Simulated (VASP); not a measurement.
# ZrSiRu (P1) in VASP: notebook, part 2 of 2

VASP 6.6.1.

## (3) Single point, PBE

Contents of INCAR:

```
  ALGO = Normal
  EDIFF = 1E-6
  ENCUT = 520
  GGA = PE
  ISIF = 2
  ISMEAR = -1
  LASPH = True
  LCHARG = False
  LREAL = False
  LWAVE = False
  NBANDS = 55
  NELM = 100
  PREC = Accurate
  SIGMA = 0.05
```

Contents of KPOINTS:

```
k-points
0
Gamma
  3 3 4
```

Contents of POSCAR:

```
ZrSiRu
1.0
    3.4082810000      5.8240840000      0.0279470000
   -3.3569880000      5.7944690000     -0.0601500000
    0.0483950000     -0.0102140000      3.6081310000
Ru Zr Si
3 3 3
Direct
    0.2811808742      0.7314838400      0.0240322735
    0.7388000522      0.9737059478      0.0027895793
    0.0463756012      0.2517246495      0.0025528948
    0.5666848209      0.4152544231      0.5425768668
    0.4125114520      0.9966559726      0.4412066522
    0.9678155800      0.5795494314      0.5481151755
    0.0035039212      0.9877854683      0.4943613111
    0.2978982048      0.3793984463      0.9926281655
    0.6685571456      0.6549903993      0.0248226869
```

Potentials or basis: VASP PAW PBE potentials, release 64 (Ru_pv, Zr_sv, Si).

Started as:

```bash
> cat potpaw_PBE.64/Ru_pv/POTCAR potpaw_PBE.64/Zr_sv/POTCAR potpaw_PBE.64/Si/POTCAR > POTCAR
> mpirun -np 1 vasp_std > vasp.out
```

OUTCAR:

```text
EDIFF = 1E-6
   ENCUT = 520
   GGA = PE
   ISIF = 2
   ISMEAR = -1
   LASPH = True
   LREAL = False
   NELM = 100
   PREC = Accurate

 ion  position               nearest neighbor table
   1  0.281  0.731  0.024-   8 2.30   9 2.40   7 2.45   4 2.65   7 2.67   5 2.77   4 2.81   3 3.04
                             5 3.17   2 3.19   6 3.25   6 3.35
   2  0.739  0.974  0.003-   9 2.41   7 2.56   7 2.59   5 2.64   6 2.80   8 2.87   5 2.95   6 3.07
                             4 3.11   1 3.19   4 3.20
   3  0.046  0.252  0.003-   8 2.25   6 2.61   7 2.64   7 2.64   9 2.64   5 2.74   6 2.77   5 2.96
                             1 3.04   4 3.33   4 3.43
   4  0.567  0.415  0.543-   8 2.53   1 2.65   9 2.66   9 2.78   8 2.79   1 2.81   7 2.93   2 3.11
                             2 3.20   3 3.33   6 3.39   3 3.43   5 3.45   5 3.53   6 3.63
   5  0.413  0.997  0.441-   9 2.53   2 2.64   3 2.74   1 2.77   7 2.79   8 2.83   2 2.95   3 2.96
                             8 2.99   9 3.00   1 3.17   6 3.42   4 3.45   4 3.53   6 3.57
   6  0.968  0.580  0.548-   9 2.49   8 2.55   3 2.61   9 2.64   3 2.77   8 2.77   2 2.80   7 2.87
                             2 3.07   1 3.25   1 3.35   4 3.39   5 3.42   5 3.57   4 3.63
   7  0.004  0.988  0.494-   1 2.45   2 2.56   2 2.59   3 2.64   3 2.64   1 2.67   5 2.79   6 2.87
                             4 2.93
   8  0.298  0.379  0.993-   3 2.25   1 2.30   4 2.53   6 2.55   6 2.77   4 2.79   5 2.83   2 2.87
                             5 2.99
   9  0.669  0.655  0.025-   1 2.40   2 2.41   6 2.49   5 2.53   6 2.64   3 2.64   4 2.66   4 2.78
                             5 3.00

  LATTYP: Found a triclinic cell.
 ALAT       =     6.7659073872
 B/A-ratio  =     0.9898049993
 C/A-ratio  =     0.5333312725
 COS(alpha) =     0.0181528288
 COS(beta)  =     0.0264173451
 COS(gamma) =     0.4975551555

  Lattice vectors:

 A1 = (  -6.7652690000,  -0.0296150000,  -0.0880970000)
 A2 = (  -3.3569880000,   5.7944690000,  -0.0601500000)
 A3 = (  -0.0483950000,   0.0102140000,  -3.6081310000)

Analysis of symmetry for initial positions (statically):
=====================================================================
 Subroutine PRICEL returns:
 Original cell was already a primitive cell.

 Routine SETGRP: Setting up the symmetry group for a
 triclinic supercell.

 Subroutine GETGRP returns: Found  1 space group operations
 (whereof  1 operations were pure point group operations)
 out of a pool of  2 trial point group operations.

The static configuration has the point symmetry C_1 .

Analysis of symmetry for dynamics (positions and initial velocities):
=====================================================================
 Subroutine PRICEL returns:
 Original cell was already a primitive cell.

 Routine SETGRP: Setting up the symmetry group for a
 triclinic supercell.

 Subroutine GETGRP returns: Found  1 space group operations
 (whereof  1 operations were pure point group operations)
 out of a pool of  2 trial point group operations.

The dynamic configuration has the point symmetry C_1 .

 Subroutine INISYM returns: Found  1 space group operations
 (whereof  1 operations are pure point group operations),
 and found     1 'primitive' translations

----------------------------------------------------------------------------------------

                                     Primitive cell

  volume of cell :     141.7756
[... 80 lines left out ...]
   number of dos      NEDOS =    301   number of ions     NIONS =      9
   total plane-waves  NPLWV =  70000
   dimension x,y,z NGX =    50 NGY =   50 NGZ =   28
   dimension x,y,z NGXF=   100 NGYF=  100 NGZF=   56
   ions per type =               3   3   3
   NGX,Y,Z   is equivalent  to a cutoff of  12.32, 12.41, 12.90 a.u.
   NGXF,Y,Z  is equivalent  to a cutoff of  24.64, 24.82, 25.80 a.u.
 SYSTEM =  unknown system
   PREC   = accura    normal or accurate (medium, high low for compatibility)
   ISTART =      0    job   : 0-new  1-cont  2-samecut
   ICHARG =      2    charge: 1-file 2-atom 10-const
   ISPIN  =      1    spin polarized calculation?
   LNONCOLLINEAR =      F non collinear calculations
   LSORBIT =      F    spin-orbit coupling
   LASPH  =      T    aspherical Exc in radial PAW
   ENCUT  =  520.0 eV  38.22 Ry    6.18 a.u.  12.55 12.45  6.71*2*pi/ulx,y,z
   NELM   =    100;   NELMIN=  2; NELMDL= -5     # of ELM steps
   EDIFF  = 0.1E-05   stopping-criterion for ELM
   LREAL  =      F    real-space projection
   EDIFFG = 0.1E-04   stopping-criterion for IOM
   NSW    =      0    number of steps for IOM
   IBRION =     -1    ionic relax: 0-MD 1-quasi-New 2-CG
   NFREE  =      0    steps in history (QN), initial steepest desc. (CG)
   ISIF   =      2    stress and relaxation
   ISYM   =      2    0-nonsym 1-usesym 2-fastsym
   POTIM  = 0.5000    time-step for ionic-motion
   TEBEG  =    0.0;   TEEND  =   0.0 temperature during run
   PSTRESS=    0.0 pullay stress
   NELECT =      90.0000    total number of electrons
   NUPDOWN=      -1.0000    fix difference up-down
   EMIN   =  10.00;   EMAX   =-10.00  energy-range for DOS
   EFERMI =   0.00;   METHOD = LEGACY
   ISMEAR =    -1;   SIGMA  =   0.05  broadening in eV -4-tet -1-fermi 0-gaus
   EFERMI_NEDOS =   21; number of points for ismear=-14 and -15
   IALGO  =     38    algorithm
   IMIX   =      4    mixing-type and parameters
     AMIX     =   0.40;   BMIX     =  1.00
     AMIX_MAG =   1.60;   BMIX_MAG =  1.00
  volume/ion in A,a.u.               =      15.75       106.31
  Fermi-wavevector in a.u.,A,eV,Ry     =   1.406982  2.658810 26.934061  1.979598
  Thomas-Fermi vector in A             =   2.529287
   LORBIT       =      0    0 simple, 1 ext, 2 COOP (PROOUT), +10 PAW based schemes
   GGA     = PE    functional components
   LHFCALC =     F    Hartree Fock is set to
   AEXX    =    0.0000 exact exchange contribution
   IVDW    =     0    specifies the selected vdW correction
   LEPSILON=     F    determine dielectric tensor
   LRPA    =     F    only Hartree local field effects (RPA)
 non-spin polarized calculation
  energy-cutoff  :      520.00
  volume of cell :      141.78
 maximum number of plane-waves:      3843
 NGX is ok and might be reduce to    50
   NGX = 25   NGY = 25   NGZ = 13

 number of electron      90.0000003 magnetization

 Free energy of the ion-electron system (eV)
  ---------------------------------------------------
  ext. energy  EPLUGINS =         0.00000000
  ---------------------------------------------------
  free energy    TOTEN  =       -74.79410228 eV

  energy without entropy =      -74.74869120  energy(sigma->0) =      -74.77139674

 E-fermi :  11.0787     XC(G=0): -12.2910

 val. band max:       11.0701928198   @ k =   0.0000   0.0000   0.5000
 cond. band min:      11.0971411311   @ k =   0.0000   0.0000   0.2500
 fundamental gap:      0.0269483113
 Fermi energy:        11.0787203041

 k-point     1 :       0.0000    0.0000    0.0000
  band No.  band energies     occupation
      1     -37.6181      2.00000
      2     -37.5343      2.00000
      3     -37.3678      2.00000
      4     -31.6382      2.00000
      5     -31.4969      2.00000
      6     -31.4854      2.00000
[... 1091 lines left out ...]
     54      14.0523      0.00000
     55      14.7146      0.00000

------------------------ aborting loop because EDIFF is reached ----------------------------------------

  FORCE on cell =-STRESS in cart. coord.  units (eV):
  Direction    XX          YY          ZZ          XY          YZ          ZX
  --------------------------------------------------------------------------------------
  -------------------------------------------------------------------------------------
  Total        7.3124350     14.9322051     11.8350693      2.7832892     -1.3554910     -4.6929610
  in kB       82.6363239    168.7457793    133.7456844     31.4533786    -15.3181256    -53.0341874
  external PRESSURE =     128.3759292 kB  Pullay stress =       0.0000000 kB

 VOLUME and BASIS-vectors are now :
 -----------------------------------------------------------------------------
  energy-cutoff  :      520.00
  volume of cell :      141.78
      direct lattice vectors                 reciprocal lattice vectors
     3.408281000  5.824084000  0.027947000     0.147462492  0.085413416 -0.001736088
    -3.356988000  5.794469000 -0.060150000    -0.148222528  0.086729794  0.002233591
     0.048395000 -0.010214000  3.608131000    -0.003613150  0.000784270  0.277202482

 POSITION                                       TOTAL-FORCE (eV/Angst)
 -----------------------------------------------------------------------------------
     -1.49608      5.87594      0.05057        -3.355990     -0.391309     -0.454498
     -0.75055      9.94491     -0.02786        -0.026075      3.300692     -0.012925
     -0.68685      1.72868     -0.00463        -0.715961     -5.401098      0.257694
      0.56368      5.70106      1.94855         1.840767      0.840711     -1.763397
     -1.91846      8.17309      1.54351        -0.824050      0.961669      2.548000
      1.37957      8.98922      1.96986         0.216325      2.119813     -2.264508
     -3.28012      5.73905      1.72440        -0.548150     -0.287277      0.598290
     -0.21028      3.92326      3.56704         3.093385     -0.244365      1.211736
      0.08104      7.68880      0.06885         0.319749     -0.898836     -0.120392
 -----------------------------------------------------------------------------------
    total drift:                               -0.000482      0.000239      0.000208

  FREE ENERGIE OF THE ION-ELECTRON SYSTEM (eV)
  ---------------------------------------------------
  free  energy   TOTEN  =       -74.7941022792 eV

  energy  without entropy=      -74.7486912011  energy(sigma->0) =      -74.77139674
```

It took 2.6 min on 1 thread of Intel Xeon Platinum 8375C at 2.90GHz (Ice Lake), shared host; peak memory 0.32 GiB.

Results:

```yaml
Free_energy: -74.7941 eV
Pressure: 12.8 GPa
Largest_force: 5.454 eV/Å
Band_gap_on_the_k_mesh: none (metal or under the smearing width)
```

Forces in eV/Å, atoms in the order of the input:
```
Ru  -3.356 -0.391 -0.454
Ru  -0.026  3.301 -0.013
Ru  -0.716 -5.401  0.258
Zr   1.841  0.841 -1.763
Zr  -0.824  0.962  2.548
Zr   0.216  2.120 -2.265
Si  -0.548 -0.287  0.598
Si   3.093 -0.244  1.212
Si   0.320 -0.899 -0.120
```

Stress tensor (GPa, compression positive):
```
 8.26  3.15 -5.30
 3.15 16.87 -1.53
-5.30 -1.53 13.37
```

Caveat: the k mesh is coarse (spacing up to 0.44 Å⁻¹), so the values aren't converged; forces of over 1 eV/Å show positions far from the minimum, so gaps and moduli don't describe the material at rest.
